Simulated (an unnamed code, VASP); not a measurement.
# Ga27HN27 (start site: H_i (antibonding, by N)): VASP beside the unnamed code

Wanted: the spread between two codes on one cell, functional and k mesh. The cell is taken from a series of runs on this material, whose earlier steps may have relaxed, scaled, displaced or heated it; both programs get it as it stands.

Calculated with the unnamed code; plane waves, with VASP 6.6.1 beside it; r2SCAN.

### Step 1. Set-up

The cell holds 55 atoms: 27 Ga, 27 N and 1 H. Cell: a = 9.685 Å, b = 9.685 Å, c = 9.685 Å, α = 60.0°, β = 60.0°, γ = 60.0°. It derives from GaN (GaN (F-43m)). Nearest the centre at fractional (0.461, 0.461, 0.285): N41 at 0.28 Å, H55 at 0.74 Å, Ga17 at 1.96 Å, Ga23 at 1.97 Å, Ga14 at 1.97 Å, N43 at 2.49 Å, N40 at 2.49 Å, N49 at 2.50 Å. The cell carries charge −1.

Structure file:

```
Ga N H
1.0
     0.00000    6.84850    6.84850
     6.84850    0.00000    6.84850
     6.84850    6.84850    0.00000
Ga N H
27 27 1
Direct
  0.99961 0.99913 0.00344
  0.99877 0.99827 0.33750
  0.99857 0.99810 0.67160
  0.00045 0.33156 0.00289
  0.99866 0.33178 0.33755
  0.00073 0.33228 0.67138
  0.99962 0.66419 0.00344
  0.99965 0.66528 0.33605
  0.00069 0.66204 0.67135
  0.33205 0.99995 0.00289
  0.33227 0.99816 0.33755
  0.33275 0.00027 0.67138
  0.33201 0.33152 0.00302
  0.32927 0.32878 0.33452
  0.33503 0.33461 0.66287
  0.33249 0.66735 0.99938
  0.32942 0.67309 0.33487
  0.33278 0.66203 0.67144
  0.66467 0.99915 0.00344
  0.66576 0.99917 0.33605
  0.66251 0.00023 0.67135
  0.66783 0.33201 0.99937
  0.67364 0.32893 0.33481
  0.66250 0.33230 0.67144
  0.66774 0.66726 0.99941
  0.66579 0.66531 0.33608
  0.66601 0.66554 0.66935
  0.08181 0.08133 0.08871
  0.08198 0.08149 0.42130
  0.08230 0.08182 0.75377
  0.08178 0.41451 0.08876
  0.08144 0.41543 0.42055
  0.07629 0.41533 0.75945
  0.08237 0.74889 0.08622
  0.08146 0.74883 0.42049
  0.08231 0.74847 0.75376
  0.41499 0.08129 0.08876
  0.41591 0.08096 0.42055
  0.41580 0.07585 0.75943
  0.41529 0.41481 0.08081
  0.44906 0.44854 0.31948
  0.41585 0.41538 0.75974
  0.41512 0.75565 0.08102
  0.41595 0.74874 0.42062
  0.41615 0.74993 0.75050
  0.74937 0.08189 0.08622
  0.74932 0.08099 0.42048
  0.74894 0.08184 0.75376
  0.75615 0.41465 0.08099
  0.74923 0.41546 0.42061
  0.75040 0.41568 0.75049
  0.74937 0.74889 0.08625
  0.74949 0.74901 0.41882
  0.75036 0.74990 0.75048
  0.49168 0.49117 0.19128
```

### Step 2. The unnamed code: single point, r2SCAN

The unnamed code runs on its PAW soft_1 files.

A single point takes one fixed geometry, so differences don't come from the geometry; what else differs is listed under the comparison.

input.yaml reads:

```yaml
crystal:
  checkpoint: "../qm1.relax.run"
  host: checkpoint
total_charge: -1
basis:
  ecutwfc: 500
  xc_grid: 2
hamiltonian:
  xc: r2scan
  pseudopotentials: { kind: paw, paw: { folder: soft_1 } }
kpoints:
  mp_grid: { grid: [2, 2, 2], shift: [0.5, 0.5, 0.5] }
scf:
  occupations: { method: fixed }
  max_iter: 60
output:
  forces: true
  eigenvalues: true
  charged_corrections:
    epsilon: 6.0
    static_epsilon: 10.56
    defect_position: [0.460716, 0.460716, 0.284518]
  eigenstates: { localisation: true }
  populations: true
  band_densities: [{ bands: [v1, v1] }, { bands: [c1, c1] }]
  write_density: true
  write_potential: true
  volumetric_format: npy
checkpoint:
  read: "../qm1.relax.run"
  write: "../qm1.point.run"
  compress: false
  write_wavefunctions: false
  write_every: 100000
```

Run with:

```bash
$ dft run input.yaml --threads 4 --pin off --max-ram 7536MiB --backend cpu --events-out ev --progress --plain --runs-dir out
```

Numbers of over 12 decimals in the logs are rounded to 6 here.

Log:

```text
crystal.checkpoint: the structure is that of <dir>, a `relax` run, at its step 14: its result, under r2scan at a charge of -1 e; 55 atoms read, 0 with a starting moment; crystal.structure_sha256 for this input is
Engine: dft, x86_64-unknown-linux-gnu
Pseudopotentials: kind: paw
Pseudopotential: Ga, paw, valence charge 13, recommended cutoff 500 eV (meta_gga), soft_1/Ga.paw
Pseudopotential: N, paw, valence charge 5, recommended cutoff 500 eV (meta_gga), soft_1/N.paw
Pseudopotential: H, paw, valence charge 1, recommended cutoff 500 eV (meta_gga), soft_1/H.paw
Functional definition: r2SCAN
  parameter k0 = 0.174
  parameter k1 = 0.065
  parameter a1 = 4.9479
  exchange = r2scan_x(k0 = k0, k1 = k1, a1 = a1)
  correlation = r2scan_c
Crystal: 55 atoms, lattice volume = 642.416 Å³
Basis set: ecut = 500 eV, 16361 PW (Γ), exchange–correlation on 144×144×144 points (8 copies of the dense FFT grid, shifted against one another)
Bands: 299, of which v1, the nominal top of the filled ones, is band 244 counted from 1 (243 counted from 0)
Symmetry: 1 space group operations
Space group: P1 (ITA 1), of the structure as read, at distance tolerance 8.6e-5 Å
k-points: 4 of 8 (time reversal used)
Non-local potential: Ga, projectors of the file, l = 0: 2, l = 1: 2, l = 2: 3, l = 3: 1
Non-local potential: N, projectors of the file, l = 0: 2, l = 1: 2, l = 2: 1
Non-local potential: H, projectors of the file, l = 0: 2, l = 1: 1
PAW form: soft (Blöchl's): semilocal exchange-correlation on the pseudo side does not see the compensation charge
PAW frozen core: Ga, regenerated for the run's functional (the file was generated under x = pbe(κ = 0.804, μ = 0.219515), c = pbe(β = 0.066725))
PAW frozen core: N, regenerated for the run's functional (the file was generated under x = pbe(κ = 0.804, μ = 0.219515), c = pbe(β = 0.066725))
PAW one-centre angular grid: Ga, 590 points (default); XC on 160 Gauss nodes
PAW one-centre angular grid: N, 302 points (default); XC on 160 Gauss nodes
PAW one-centre angular grid: H, 302 points (default); XC on 160 Gauss nodes
Initial density: read from a saved state, or passed on in memory by an earlier SCF of this step, an earlier step, the calling program or the single point that the run made first
Initial wavefunctions: those read from a saved state, or passed on in memory by an earlier step or the calling program
Functional: x = r2scan, c = r2scan; τ floored in thin density (d = 2e-4 eV/Å³)
SCF iter   1: F=—  HF=-112762.693383 eV  |F-HF|=—  |Δ(HF+E_count)|=         —  Δρ=2.40e-6  dr2=3.87e-8  dr2_τ=8.33e-10  ethr=2.51e-11  ⟨swp⟩=3.0  Hψ=2938  notcnv=0
preconditioner: auto → Resta (q_TF=auto, 2.606 Å⁻¹)  ε∞=4.5  [insulator: Δε(μ)=0.347 eV  Ē_g=17.204 eV  n_scr=180 (ndim 8)  ℏωp=32.4 eV  f_vac=0.002  ε∞_Penn≈4.5]
SCF iter   2: F=-112762.693383 eV  HF=-112762.693383 eV  |F-HF|=3.29e-9  |Δ(HF+E_count)|=   5.82e-9  Δρ=1.57e-6  dr2=1.69e-8  dr2_τ=2.95e-10  ethr=7.93e-12  ⟨swp⟩=7.0  Hψ=5696  notcnv=0
SCF 1 converged in 2 iterations: F = -112762.693383 eV  dr2 = 1.69e-8
  greatest PAW one-centre occupation: 0.994 electrons in one spin orbital (limit 2), on the Ga atom at site 6 (counted from 0), in its partial waves of l = 2
SCF converged after 2 iterations
Free energy (F): -112762.693383 eV
Harris-Foulkes:  -112762.693383 eV  (|F-HF|=3.29e-9)
Internal energy: -112762.693383 eV  (E = F + TS)
E sigma→0 (E₀):  -112762.693383 eV
Fermi energy:    11.554228 eV
--- Per-component energies (eV) ---
  E_band       = -677.024057
  E_kinetic    = 6487.315510
  E_local      = -39085.567798  (includes V_loc(G=0)·N_el)
  E_nonlocal   = -1437.817279
  E_hartree    = 24564.234818
  E_xc         = -3135.420167
  E_vxc        = -3792.350078  (∫ρ·V_xc dr)
  E_paw        = -57805.138618  (= ΣΔE_a)
  E_vpaw       = -12184.869450  (= ΣTr[D̂ρ^β])
  E_aug_tail   = -0.000087  (compensation charges beyond the density's cutoff)
  E_vtau       = 207.795757  (kinetic-family band-sum trace: ∫τ·v_τ [+ j·A + Jᵃ·Aᵃ] dr)
  E_ewald      = -42331.868747
  E_core_change = -18.431014  (= ΣΔE_core)
  E_smearing   = -0.000000  (= −TS)
  E_closure    = 0.000000  (closes the sum)
  E_deformation_potential = -17.344990  (in the stress; not in F)
  Σ components = -112762.693383   (vs F -112762.693383, Δ=0.00e0)
--- Forces (eV/Å), atoms counted from 1 ---
  atom   1  Ga    -0.00041224    -0.00034987    -0.00047675
  atom   2  N     -0.00077608    -0.00016535     0.00200449
  atom   3  Ga     0.00095582     0.00058932    -0.00075302
  atom   4  N     -0.00086656    -0.00071320     0.00106198
  atom   5  Ga     0.00020809     0.00028319    -0.00013173
  atom   6  N     -0.00021244    -0.00010415     0.00000714
  atom   7  Ga     0.00169305     0.00047098    -0.00143122
  atom   8  N     -0.00201434     0.00042009     0.00119691
  atom   9  Ga     0.00159206    -0.00013694    -0.00178570
[...]
k-point 2: bands = [... 240 lower, 8.3232, 8.4812, 8.5305, 11.5540, 12.4631, 12.8134, 13.0355, 13.5023, ... 51 higher]
  k-point 3: bands = [... 240 lower, 8.3232, 8.4813, 8.5304, 11.5542, 12.4632, 12.8132, 13.0354, 13.5023, ... 51 higher]
--- Löwdin populations: 55 sites ---
  site symbol       q [e]
     0     Ga     12.1931
     1      N      5.8054
     2     Ga     12.1970
     3      N      5.8029
     4     Ga     12.1957
     5      N      5.8048
     6     Ga     12.2081
     7      N      5.8055
     8     Ga     12.1977
     9      N      5.8025
    10     Ga     12.1933
    11      N      5.8012
    12     Ga     12.1931
    13      N      5.8024
    14     Ga     12.1886
    15      N      5.8023
    16     Ga     12.1940
    17      N      5.8048
    18     Ga     12.2081
    19      N      5.8055
    20     Ga     12.1977
    21      N      5.8025
    22     Ga     12.1933
    23      N      5.8012
[...]
47      N      5.8024
    48     Ga     12.2096
    49      N      5.8023
    50     Ga     12.1883
    51      N      5.8041
    52     Ga     12.1926
    53      N      5.8024
    54      H      0.7370
  spilling = 0.001716 (of n_electrons = 488.000000)
--- Band densities, each state counted as filled ---
  window                                       electrons  max residual (eV)  cut levels
  bands: [v1, v1]                               2.000000            8.7e-10           0
  bands: [c1, c1]                               2.000000             3.3e-5           0
```

The job ended after 37 s (4 threads of Intel Xeon Platinum 8559C (Emerald Rapids), shared host; peak memory 4.4 GiB).

### Step 3. VASP: single point, r2SCAN

The same cell, functional and mesh now go to VASP, with its own data sets.

Lines of VASP's logs that name or quote its potential files are left out.

INCAR reads:

```
SYSTEM = Ga27HN27
PREC = Accurate
ENCUT = 580
EDIFF = 1E-06
NELM = 120
ISMEAR = 0
SIGMA = 0.01
LREAL = Auto
ALGO = Normal
METAGGA = R2SCAN
LASPH = .TRUE.
NELECT = 488
NBANDS = 288
LORBIT = 11
LWAVE = .FALSE.
LCHARG = .FALSE.
ISIF = 2
ISYM = 0
GGA_COMPAT = .FALSE.
EFERMI = MIDGAP
LMIXTAU = .TRUE.
KPAR = 4
```

POSCAR reads:

```
Ga27HN27
1.0
    0.0000000000      6.8485001922      6.8485001922
    6.8485001922      0.0000000000      6.8485001922
    6.8485001922      6.8485001922      0.0000000000
Ga N H
27 27 1
Direct
    0.9996123107      0.9991334481      0.0034394779
    0.9987659875      0.9982675187      0.3375045438
    0.9985745327      0.9980956997      0.6715977744
    0.0004450080      0.3315570302      0.0028870020
    0.9986555321      0.3317827413      0.3375491821
    0.0007343961      0.3322784531      0.6713788196
    0.9996244173      0.6641874659      0.0034422785
    0.9996539685      0.6652799006      0.3360527071
    0.0006874762      0.6620431733      0.6713539757
    0.3320503282      0.9999463656      0.0028888956
    0.3322703692      0.9981627958      0.3375481472
    0.3327548943      0.0002668675      0.6713767474
    0.3320106258      0.3315217643      0.0030159497
    0.3292711099      0.3287830188      0.3345231205
    0.3350303861      0.3346125513      0.6628690361
    0.3324866067      0.6673480384      0.9993768894
    0.3294175846      0.6730909067      0.3348700547
    0.3327793086      0.6620269684      0.6714431955
    0.6646703090      0.9991457666      0.0034402086
    0.6657614793      0.9991741357      0.3360509742
    0.6625137853      0.0002273573      0.6713456752
    0.6678275626      0.3320110028      0.9993677485
    0.6736412802      0.3289297152      0.3348069734
    0.6625033350      0.3323016271      0.6714378210
    0.6677383906      0.6672643077      0.9994134865
    0.6657929898      0.6653107896      0.3360809038
    0.6660115275      0.6655419609      0.6693478158
    0.0818115482      0.0813264399      0.0887117341
    0.0819750191      0.0814881114      0.4212983139
    0.0822964155      0.0818222798      0.7537739428
    0.0817770965      0.4145064592      0.0887559833
    0.0814424714      0.4154255839      0.4205517194
    0.0762911809      0.4153336660      0.7594468063
    0.0823654554      0.7488916833      0.0862211189
    0.0814648776      0.7488318941      0.4204861446
    0.0823110166      0.7484652034      0.7537588351
    0.4149917917      0.0812922246      0.0887553556
    0.4159066584      0.0809567655      0.4205525209
    0.4158018298      0.0758497293      0.7594315550
    0.4152872283      0.4148083600      0.0808110962
    0.4490620874      0.4485399905      0.3194838993
    0.4158544681      0.4153751159      0.7597434396
    0.4151208379      0.7556484188      0.0810155952
    0.4159507308      0.7487395604      0.4206164660
    0.4161477749      0.7499309783      0.7504970124
    0.7493703240      0.0818893350      0.0862206472
    0.7493238400      0.0809856495      0.4204794518
    0.7489437908      0.0818361755      0.7537554058
    0.7561465844      0.4146451642      0.0809903976
    0.7492269435      0.4154641532      0.4206089926
    0.7504004586      0.4156779565      0.7504893932
    0.7493740081      0.7488937513      0.0862497586
    0.7494894428      0.7490116334      0.4188228716
    0.7503579791      0.7498964657      0.7504756602
    0.4916794785      0.4911659465      0.1912769110
```

KPOINTS reads:

```
Points of the shifted mesh
8
Reciprocal
 0.2500000000  0.2500000000  0.2500000000 1
 0.2500000000  0.2500000000  0.7500000000 1
 0.2500000000  0.7500000000  0.2500000000 1
 0.2500000000  0.7500000000  0.7500000000 1
 0.7500000000  0.2500000000  0.2500000000 1
 0.7500000000  0.2500000000  0.7500000000 1
 0.7500000000  0.7500000000  0.2500000000 1
 0.7500000000  0.7500000000  0.7500000000 1
```

The projector-augmented-wave data sets are Ga_d, N and H (PBE family, release 64).

Run with:

```bash
$ mpirun -np 8 vasp_std
```

Log:

```text
[banner, memory and clock lines left out]
running    8 mpi-ranks, on    1 nodes
[...]
|                                                                             |
|           W    W    AA    RRRRR   N    N  II  N    N   GGGG   !!!           |
|           W    W   A  A   R    R  NN   N  II  NN   N  G    G  !!!           |
|           W    W  A    A  R    R  N N  N  II  N N  N  G       !!!           |
|           W WW W  AAAAAA  RRRRR   N  N N  II  N  N N  G  GGG   !            |
|           WW  WW  A    A  R   R   N   NN  II  N   NN  G    G                |
|           W    W  A    A  R    R  N    N  II  N    N   GGGG   !!!           |
|                                                                             |
|     For optimal performance we recommend to set                             |
|       NCORE = 2 up to number-of-cores-per-socket                            |
|     NCORE specifies how many cores store one orbital (NPAR=cpu/NCORE).      |
|     This setting can greatly improve the performance of VASP for DFT.       |
[...]
DAV:   5    -0.717711915050E+03   -0.45303E+02   -0.44817E+02  7816   0.470E+01BRMIX: very serious problems
 the old and the new charge density differ
 old charge density:   487.00000 new  488.00000
BRMIX: very serious problems
 the old and the new charge density differ
 old charge density:   487.00000 new  488.00000
BRMIX: very serious problems
 the old and the new charge density differ
 old charge density:   487.00000 new  488.00000
BRMIX: very serious problems
 the old and the new charge density differ
 old charge density:   487.00000 new  488.00000
    0.373E+01
DAV:   6    -0.618303958649E+03    0.99408E+02   -0.17900E+02  7320   0.566E+01    0.121E+01
DAV:   7    -0.580439389811E+03    0.37865E+02   -0.32165E+01  5304   0.169E+01    0.844E+00
DAV:   8    -0.610043267144E+03   -0.29604E+02   -0.16522E+01  5376   0.290E+01    0.397E+00
DAV:   9    -0.577096056132E+03    0.32947E+02   -0.75515E+00  5152   0.143E+01    0.143E+00
[...]
DAV:  25    -0.583640630928E+03    0.44495E-05   -0.36406E-07  2880   0.862E-03    0.110E-03
DAV:  26    -0.583640632035E+03   -0.11074E-05   -0.58740E-07  2880   0.358E-03    0.528E-04
DAV:  27    -0.583640632529E+03   -0.49346E-06   -0.28891E-07  2808   0.220E-03
   1 F= -.58364063E+03 E0= -.58364063E+03  d E =-.428368-129
```

From OUTCAR (step 3):

```text
  Total       -4.9015584     -4.9065441     -5.0235510      3.3728414     -3.4540721     -3.4695999
  in kB      -12.2244225    -12.2368567    -12.5286705      8.4118224     -8.6144107     -8.6531367
  external PRESSURE =     -12.3299832 kB  Pullay stress =       0.0000000 kB

 POSITION                                       TOTAL-FORCE (eV/Angst)
 -----------------------------------------------------------------------------------
      6.86612      6.86940     13.68841        -0.005449     -0.006270      0.009543
      9.14804      9.15145     13.67668         0.009281      0.013571      0.009221
     11.43490     11.43818     13.67420        -0.009436     -0.004011      0.010270
      2.29044      0.02282      2.27372         0.013713      0.012707      0.003050
      4.58392      9.15100      9.11151         0.002225      0.006085     -0.004763
      6.87355      4.60297      2.28064        -0.006425     -0.000466      0.006747
      4.57226      6.86950     11.39462        -0.008418      0.010294      0.006205
      6.85763      9.14759     11.40230        -0.012163      0.007820     -0.014908
      9.13177      4.60248      4.53871         0.004041     -0.008984      0.015842
      6.86792      2.29383      9.12218         0.019819      0.006532      0.003940
      9.14762      4.58725      9.11147         0.007563      0.002214     -0.008420
      4.59975      6.87680      2.28070         0.004752     -0.011602      0.006526
      2.29108      2.29443      4.54420         0.008426      0.002696     -0.009101
      4.54265      4.54599      4.50668        -0.010021     -0.002594     -0.016102
[...]
-----------------------------------------------------------------------------------
    total drift:                                0.030138      0.002587      0.154833

  FREE ENERGIE OF THE ION-ELECTRON SYSTEM (eV)
  ---------------------------------------------------
  free  energy   TOTEN  =      -583.6406325289 eV

  energy  without entropy=     -583.6406325289  energy(sigma->0) =     -583.64063253

[... 2 further parts left out ...]
```

The run ends at a pressure of -1.23 GPa, with forces up to 0.069 eV/Å.

### Step 4. Differences

Known differences besides the potentials themselves: VASP keeps PBE cores, the unnamed code makes them for the functional; fixed occupations in the unnamed code, narrow Gaussian smearing in VASP; the cutoff is 500 eV in the unnamed code and 580 eV in VASP (PREC = Accurate, projectors in real space). Total energies have different zeros and are not compared.

Both answers:

| quantity | unnamed code | VASP | difference |
| --- | --- | --- | --- |
| gap on the k mesh (eV) | 0.347 | 0.342 | +0.005 |

The largest component of a force difference here is 43 meV/Å. A gap on the mesh is an upper bound, since the band edges may lie between its points. The cell carries a charge of -1 e against a uniform background, so its pressure also hangs on how the neutralising background is counted, and in a defect's cell a gap may be the spacing between its levels.

### Step 5. Summary of results

```
difference in gap on the k mesh (single point, r2SCAN) : 0.0055 eV
r.m.s. force difference (single point, r2SCAN)         : 12 meV/Å
```

The r.m.s. force difference is 12 meV/Å (single point, r2SCAN), at about the 12 meV/Å picked in this series as the mark of a large difference. How closely two codes agree says nothing of how well the functional describes the real material.

[Lines on the potential files, build, host, timing and source positions are cut from VASP's logs without a mark.]

[Logs are printed without paths, hosts, clocks, repeated set-up lines and the standing remarks that a program may print on its own settings, such as how far it seeks lower states.]

[Hosts, paths, dates, database ids (printed as entryN), source tags and the programs' standing remarks are cut or masked in the printed files.]

[VASP runs that did not converge can be left out without a line of their own.]
